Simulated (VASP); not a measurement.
Calculation: PBEsol GGA, VASP's PBE PAW potentials (set 64) (plane waves; VASP).

VASP input:

**INCAR**
```
! general
SYSTEM              = Sn
PREC                = Accurate
ENCUT               = 500
LREAL               = .False.
LASPH               = .True.

! electronic loop
EDIFF               = 1E-6
NELM                = 100
ALGO                = Normal
LMAXMIX             = 4

! smearing
ISMEAR              = 0
SIGMA               = 0.05

! functional
GGA                 = PS

! ions
IBRION              = 2
NSW                 = 30
ISIF                = 3
EDIFFG              = -0.01

! output
LWAVE               = .False.
LCHARG              = .False.

! other
LATTICE_CONSTRAINTS = .FALSE. .FALSE. .TRUE.
```

POSCAR:
```
Sn
1
    6.2460205748     0.0000000000     0.0000000000
    0.0000000000     4.6675532275     0.0000000000
    0.0000000000     0.0000000000     4.7524178317
Sn
4
Direct
  1.0000000000   0.0000000000   1.0000000000
  0.2500000000   1.0000000000   0.5000000000
  0.5000000000   0.5000000000   0.5000000000
  0.7500000000   0.5000000000   0.0000000000
```

KPOINTS:
```
kpoints
0
gamma
  4 5 5
```

POTCAR, in this order: Sn_d (PBE.64 set). Program: vasp_std.

The run wrote:

### OSZICAR
```
       N       E                     dE             d eps       ncg     rms          rms(c)
DAV:   1     0.534337556379E+03    0.53434E+03   -0.28227E+04  1790   0.240E+03
DAV:   2     0.528294703918E+02   -0.48151E+03   -0.47782E+03  1782   0.582E+02
DAV:   3    -0.142361605486E+02   -0.67066E+02   -0.66553E+02  2114   0.202E+02
DAV:   4    -0.169698186159E+02   -0.27337E+01   -0.27268E+01  1917   0.468E+01
DAV:   5    -0.170653051896E+02   -0.95487E-01   -0.95478E-01  2755   0.834E+00    0.451E+00
DAV:   6    -0.169255835922E+02    0.13972E+00   -0.90392E-02  2336   0.341E+00    0.260E+00
DAV:   7    -0.168561901364E+02    0.69393E-01   -0.13348E-01  1936   0.327E+00    0.241E-01
DAV:   8    -0.168584483705E+02   -0.22582E-02   -0.17807E-02  2071   0.148E+00    0.926E-02
DAV:   9    -0.168589812228E+02   -0.53285E-03   -0.92485E-04  2561   0.212E-01    0.373E-02
DAV:  10    -0.168589997605E+02   -0.18538E-04   -0.64240E-05  2216   0.454E-02    0.743E-03
DAV:  11    -0.168590034643E+02   -0.37038E-05   -0.62318E-06  1662   0.174E-02    0.263E-03
DAV:  12    -0.168590040235E+02   -0.55921E-06   -0.14751E-06  1391   0.768E-03
   1 F= -.16859004E+02 E0= -.16858999E+02  d E =-.168590E+02
       N       E                     dE             d eps       ncg     rms          rms(c)
DAV:   1    -0.169410735346E+02   -0.82070E-01   -0.33361E+00  2186   0.173E+01    0.163E+00
DAV:   2    -0.168853201971E+02    0.55753E-01   -0.23782E-01  2047   0.646E+00    0.809E-01
DAV:   3    -0.168632826162E+02    0.22038E-01   -0.74011E-02  2270   0.328E+00    0.201E-01
DAV:   4    -0.168633885369E+02   -0.10592E-03   -0.14078E-02  1943   0.122E+00    0.969E-02
DAV:   5    -0.168633737862E+02    0.14751E-04   -0.73208E-04  2451   0.215E-01    0.649E-02
DAV:   6    -0.168633763761E+02   -0.25899E-05   -0.81893E-05  1893   0.881E-02    0.117E-02
DAV:   7    -0.168633732391E+02    0.31370E-05   -0.10066E-05  2326   0.465E-02    0.411E-03
DAV:   8    -0.168633733451E+02   -0.10602E-06   -0.32430E-06  1480   0.165E-02
   2 F= -.16863373E+02 E0= -.16863365E+02  d E =-.436932E-02
       N       E                     dE             d eps       ncg     rms          rms(c)
DAV:   1    -0.168687366166E+02   -0.53634E-02   -0.21238E-01  2171   0.451E+00    0.405E-01
DAV:   2    -0.168653196177E+02    0.34170E-02   -0.15183E-02  2037   0.168E+00    0.202E-01
DAV:   3    -0.168639246523E+02    0.13950E-02   -0.47270E-03  2278   0.836E-01    0.487E-02
DAV:   4    -0.168639195115E+02    0.51408E-05   -0.90749E-04  1929   0.314E-01    0.248E-02
DAV:   5    -0.168639151142E+02    0.43973E-05   -0.44195E-05  2432   0.540E-02    0.169E-02
DAV:   6    -0.168639145980E+02    0.51611E-06   -0.52191E-06  1759   0.205E-02
   3 F= -.16863915E+02 E0= -.16863908E+02  d E =-.491057E-02
       N       E                     dE             d eps       ncg     rms          rms(c)
DAV:   1    -0.168639300777E+02   -0.14964E-04   -0.75281E-04  2245   0.264E-01    0.247E-02
DAV:   2    -0.168639174487E+02    0.12629E-04   -0.50797E-05  2051   0.974E-02    0.123E-02
DAV:   3    -0.168639121118E+02    0.53369E-05   -0.17816E-05  2253   0.509E-02    0.293E-03
DAV:   4    -0.168639114441E+02    0.66770E-06   -0.33327E-06  1500   0.197E-02
   4 F= -.16863911E+02 E0= -.16863905E+02  d E =-.490742E-02
       N       E                     dE             d eps       ncg     rms          rms(c)
DAV:   1    -0.168640039717E+02   -0.91860E-04   -0.54527E-03  2788   0.591E-01    0.480E-02
DAV:   2    -0.168639475001E+02    0.56472E-04   -0.15378E-04  2137   0.169E-01    0.239E-02
DAV:   3    -0.168639287452E+02    0.18755E-04   -0.72073E-05  2339   0.977E-02    0.524E-03
DAV:   4    -0.168639275322E+02    0.12131E-05   -0.14352E-05  1859   0.433E-02    0.219E-03
DAV:   5    -0.168639274140E+02    0.11819E-06   -0.54745E-07   959   0.888E-03
   5 F= -.16863927E+02 E0= -.16863919E+02  d E =-.159699E-04
```

OUTCAR:
```
------------------------ aborting loop because EDIFF is reached ----------------------------------------
  FORCE on cell =-STRESS in cart. coord.  units (eV):
  Direction    XX          YY          ZZ          XY          YZ          ZX
  --------------------------------------------------------------------------------------
  Total        1.1717778      0.5631779     -0.0064404      0.0000000      0.0000000      0.0000000
  in kB       13.6462166      6.5586216     -0.0750033      0.0000000      0.0000000      0.0000000
  external PRESSURE =       6.7099450 kB  Pullay stress =       0.0000000 kB
  volume of cell :      137.58
      direct lattice vectors                 reciprocal lattice vectors
     6.246020575  0.000000000  0.000000000     0.160101938  0.000000000  0.000000000
     0.000000000  4.667553228  0.000000000     0.000000000  0.214245013  0.000000000
     0.000000000  0.000000000  4.719010155     0.000000000  0.000000000  0.211908847
 POSITION                                       TOTAL-FORCE (eV/Angst)
 -----------------------------------------------------------------------------------
      0.00601      0.00000      4.71901         0.006607     -0.000000      0.000000
      1.55550      0.00000      2.35951        -0.006607     -0.000000      0.000000
      3.12902      2.33378      2.35951         0.006607      0.000000      0.000000
      4.67851      2.33378      0.00000        -0.006607     -0.000000      0.000000
 -----------------------------------------------------------------------------------
    total drift:                                0.000000      0.000000      0.000000
  FREE ENERGIE OF THE ION-ELECTRON SYSTEM (eV)
  ---------------------------------------------------
  free  energy   TOTEN  =       -16.8639274140 eV

  energy  without entropy=      -16.8639111821  energy(sigma->0) =      -16.86391930

 reached required accuracy - stopping structural energy minimisation
```
(Selected blocks of OUTCAR.)

### CONTCAR
```
Sn
   1.00000000000000
     6.2460205748000002    0.0000000000000000    0.0000000000000000
     0.0000000000000000    4.6675532275000000    0.0000000000000000
     0.0000000000000000    0.0000000000000000    4.7190101551711532
  Sn
     4
Direct
     0.0009621401864463    0.0000000000000000    1.0000000000000000
     0.2490378598135537    0.0000000000000000    0.5000000000000000
     0.5009621401864464    0.5000000000000000    0.5000000000000000
     0.7490378598135536    0.5000000000000000    0.0000000000000000
```

### OUTCAR
```
 val. band max:        5.4228183134   @ k =   0.0000   0.0000   0.0000

 cond. band min:       5.6282498924   @ k =   0.5000   0.4000   0.0000


 Fermi energy:         5.5178659320

 k-point     1 :       0.0000    0.0000    0.0000
  band No.  band energies     occupation
      1     -16.1989      2.00000
      2     -16.1903      2.00000
      3     -16.1715      2.00000
      4     -16.1584      2.00000
      5     -16.1456      2.00000
      6     -16.1001      2.00000
      7     -16.0986      2.00000
      8     -16.0594      2.00000
      9     -16.0558      2.00000
     10     -15.9338      2.00000
     11     -15.9328      2.00000
     12     -15.8874      2.00000
     13     -15.8785      2.00000
     14     -15.8170      2.00000
     15     -15.8043      2.00000
     16     -15.8032      2.00000
     17     -15.7723      2.00000
     18     -15.7684      2.00000
     19     -15.7458      2.00000
     20     -15.7368      2.00000
     21      -5.1569      2.00000
     22      -1.9628      2.00000
     23      -1.9189      2.00000
     24       2.7172      2.00000
     25       2.8172      2.00000
     26       4.6575      2.00000
     27       5.3478      2.00000
     28       5.4228      1.99282
     29       5.7571      0.00000
     30       5.8770      0.00000
     31       6.0180      0.00000
     32       7.4223      0.00000
     33       7.6367      0.00000

 k-point     2 :       0.2500    0.0000    0.0000
  band No.  band energies     occupation
      1     -16.1935      2.00000
      2     -16.1845      2.00000
      3     -16.1703      2.00000
      4     -16.1650      2.00000
      5     -16.1531      2.00000
      6     -16.1174      2.00000
      7     -16.0872      2.00000
      8     -16.0761      2.00000
      9     -15.9965      2.00000
     10     -15.9833      2.00000
     11     -15.9536      2.00000
     12     -15.8710      2.00000
     13     -15.8383      2.00000
     14     -15.8210      2.00000
     15     -15.8057      2.00000
...
```

Unless said otherwise, spin-orbit coupling is left out, though it shifts the bands of the heavy elements here.

The cell is a hypothetical, strongly distorted form of grey tin (diamond structure): its first two edges have a ratio of 1.34, where the cubic crystal has √2. These two edges are held fixed, as in a (110) film, and only the third relaxes. The k-mesh is coarse for a material with almost no gap, so the stress, the relaxed third edge that follows from it and the gap between the printed band edges aren't converged and don't describe real grey tin. Symmetry was kept, so distortions that lower it aren't found.
